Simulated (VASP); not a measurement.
Computed with PBEsol GGA, VASP's PBE PAW potentials (set 64) (plane waves; VASP).

VASP input:

File POSCAR:
```
NiTe
1
    3.9710410053    -0.0000000000     0.0000000000
   -1.9855205027     3.4390225547     0.0000000000
    0.0000000000    -0.0000000000     5.1752535178
Ni Te
2 2
Direct
  0.0000000000   0.0000000000   0.0000000000
  0.0000000000   0.0000000000   0.5000000000
  0.3333330000   0.6666670000   0.2500000000
  0.6666670000   0.3333330000   0.7500000000
```

**INCAR**
```
# general
SYSTEM  = NiTe
PREC    = Accurate
ENCUT   = 400
LREAL   = F
LASPH   = T

# electronic loop
EDIFF   = 1E-6
NELM    = 100
ALGO    = Normal
LMAXMIX = 4

# smearing
ISMEAR  = 1
SIGMA   = 0.1

# functional
GGA     = PS

# spin
ISPIN   = 2
MAGMOM  = 2*2.0 2*0.0

# ions
IBRION  = 2
NSW     = 60
ISIF    = 3
EDIFFG  = -0.02

# output
LWAVE   = F
LCHARG  = F
LORBIT  = 10
```

**KPOINTS**
```
kpoints
0
gamma
 8 8 6
```

POTCAR, in this order: Ni Te (PBE.64 set). Program: vasp_std.

The run wrote:

File OSZICAR:
```
       N       E                     dE             d eps       ncg     rms          rms(c)
DAV:   1     0.172172880488E+03    0.17217E+03   -0.11600E+04  3528   0.124E+03
DAV:   2    -0.980373405232E+01   -0.18198E+03   -0.17350E+03  3592   0.284E+02
DAV:   3    -0.204947748933E+02   -0.10691E+02   -0.10284E+02  4310   0.813E+01
DAV:   4    -0.207973011306E+02   -0.30253E+00   -0.30194E+00  4284   0.132E+01
DAV:   5    -0.208060825793E+02   -0.87814E-02   -0.87799E-02  4530   0.227E+00    0.210E+01
DAV:   6    -0.241897271810E+02   -0.33836E+01   -0.28163E+01  3934   0.943E+01    0.214E+01
DAV:   7    -0.201985163804E+02    0.39912E+01   -0.11171E+01  4048   0.750E+01    0.633E+00
DAV:   8    -0.203140586882E+02   -0.11554E+00   -0.13640E+00  4422   0.883E+00    0.339E+00
DAV:   9    -0.202727167742E+02    0.41342E-01   -0.14079E-01  4280   0.607E+00    0.215E+00
DAV:  10    -0.202736005293E+02   -0.88376E-03   -0.56875E-03  4038   0.628E-01    0.177E+00
DAV:  11    -0.202753462060E+02   -0.17457E-02   -0.36212E-03  4868   0.912E-01    0.529E-01
DAV:  12    -0.202741199267E+02    0.12263E-02   -0.52891E-03  4508   0.135E+00    0.232E-01
DAV:  13    -0.202741593365E+02   -0.39410E-04   -0.65112E-04  3844   0.211E-01    0.131E-01
DAV:  14    -0.202741530668E+02    0.62696E-05   -0.18863E-05  5440   0.534E-02    0.898E-02
DAV:  15    -0.202741521609E+02    0.90589E-06   -0.99269E-06  4718   0.400E-02
   1 F= -.20274152E+02 E0= -.20273254E+02  d E =-.202742E+02  mag=     0.0025
       N       E                     dE             d eps       ncg     rms          rms(c)
DAV:   1    -0.202812921069E+02   -0.71390E-02   -0.85435E-02  3844   0.414E+00    0.774E-01
DAV:   2    -0.202901439936E+02   -0.88519E-02   -0.10974E-01  3970   0.629E+00    0.102E+00
DAV:   3    -0.202744626415E+02    0.15681E-01   -0.45899E-02  4006   0.422E+00    0.174E-01
DAV:   4    -0.202742378258E+02    0.22482E-03   -0.17442E-03  3766   0.273E-01    0.877E-02
DAV:   5    -0.202741484451E+02    0.89381E-04   -0.19210E-04  4608   0.229E-01    0.338E-02
DAV:   6    -0.202741464080E+02    0.20372E-05   -0.17048E-05  3836   0.436E-02    0.176E-02
DAV:   7    -0.202741451119E+02    0.12960E-05   -0.94825E-07  2194   0.173E-02    0.563E-03
DAV:   8    -0.202741452000E+02   -0.88061E-07   -0.89412E-07  1916   0.674E-03
   2 F= -.20274145E+02 E0= -.20273262E+02  d E =0.696096E-05  mag=    -0.0000
       N       E                     dE             d eps       ncg     rms          rms(c)
DAV:   1    -0.202765217320E+02   -0.23766E-02   -0.27203E-02  3850   0.233E+00    0.439E-01
DAV:   2    -0.202793890453E+02   -0.28673E-02   -0.35257E-02  3976   0.355E+00    0.581E-01
DAV:   3    -0.202743453733E+02    0.50437E-02   -0.14641E-02  4012   0.242E+00    0.914E-02
DAV:   4    -0.202742805610E+02    0.64812E-04   -0.59769E-04  3802   0.148E-01    0.505E-02
DAV:   5    -0.202742532300E+02    0.27331E-04   -0.62970E-05  4442   0.133E-01    0.217E-02
DAV:   6    -0.202742525087E+02    0.72121E-06   -0.57894E-06  3808   0.267E-02
   3 F= -.20274253E+02 E0= -.20273359E+02  d E =-.100348E-03  mag=    -0.0000
       N       E                     dE             d eps       ncg     rms          rms(c)
DAV:   1    -0.202743400797E+02   -0.86850E-04   -0.11577E-03  3898   0.473E-01    0.931E-02
DAV:   2    -0.202744703260E+02   -0.13025E-03   -0.15733E-03  3994   0.750E-01    0.123E-01
DAV:   3    -0.202742443492E+02    0.22598E-03   -0.65756E-04  4012   0.510E-01    0.192E-02
DAV:   4    -0.202742417483E+02    0.26009E-05   -0.25186E-05  3808   0.305E-02    0.109E-02
DAV:   5    -0.202742405105E+02    0.12378E-05   -0.27489E-06  2810   0.282E-02    0.376E-03
DAV:   6    -0.202742404856E+02    0.24840E-07   -0.42000E-07  1916   0.790E-03
   4 F= -.20274240E+02 E0= -.20273346E+02  d E =-.883247E-04  mag=     0.0000
```

OUTCAR:
```
------------------------ aborting loop because EDIFF is reached ----------------------------------------
  FORCE on cell =-STRESS in cart. coord.  units (eV):
  Direction    XX          YY          ZZ          XY          YZ          ZX
  --------------------------------------------------------------------------------------
  Total       -0.0659279     -0.0659279      0.0661329      0.0000000      0.0000000      0.0000000
  in kB       -1.4927420     -1.4927422      1.4973826      0.0000000      0.0000000      0.0000000
  external PRESSURE =      -0.4960339 kB  Pullay stress =       0.0000000 kB
  volume of cell :       70.76
      direct lattice vectors                 reciprocal lattice vectors
     3.971875479 -0.000000000  0.000000000     0.251770229  0.145359603 -0.000000000
    -1.985937739  3.439745230  0.000000000     0.000000000  0.290719205 -0.000000000
     0.000000000  0.000000000  5.179325335    -0.000000000 -0.000000000  0.193075340
  FREE ENERGIE OF THE ION-ELECTRON SYSTEM (eV)
  ---------------------------------------------------
  free  energy   TOTEN  =       -20.2742404856 eV

  energy  without entropy=      -20.2715574630  energy(sigma->0) =      -20.27334614

 total charge

# of ion       s       p       d       tot
------------------------------------------
    1        0.417   0.449   8.479   9.345
    2        0.417   0.449   8.479   9.345
    3        1.388   1.876   0.100   3.364
    4        1.388   1.876   0.100   3.364
--------------------------------------------------
tot          3.611   4.649  17.158  25.417

 magnetization (x)

# of ion       s       p       d       tot
------------------------------------------
    1       -0.000   0.000   0.000   0.000
    2       -0.000   0.000   0.000   0.000
    3        0.000   0.000   0.000   0.000
    4        0.000   0.000   0.000   0.000
--------------------------------------------------
tot          0.000   0.000   0.000   0.000

 reached required accuracy - stopping structural energy minimisation
```
(Selected blocks of OUTCAR.)

File CONTCAR:
```
NiTe
   1.00000000000000
     3.9718754788741850   -0.0000000000000121    0.0000000000000000
    -1.9859377394871136    3.4397452301178300    0.0000000000000000
     0.0000000000000000    0.0000000000000000    5.1793253347488735
  Ni              Te
     2     2
Direct
     0.0000000000000000    0.0000000000000000    0.0000000000000000
     0.0000000000000000    0.0000000000000000    0.5000000000000000
     0.3333330000000032    0.6666669999999968    0.2500000000000000
     0.6666669999999968    0.3333330000000032    0.7500000000000000
```

The structure was generated: NiTe was put into the NiAs type type (P6_3/mmc), which need not be its known phase. This run relaxes it. Symmetry was kept, so distortions that lower it aren't found. The start is the result of an earlier pass.
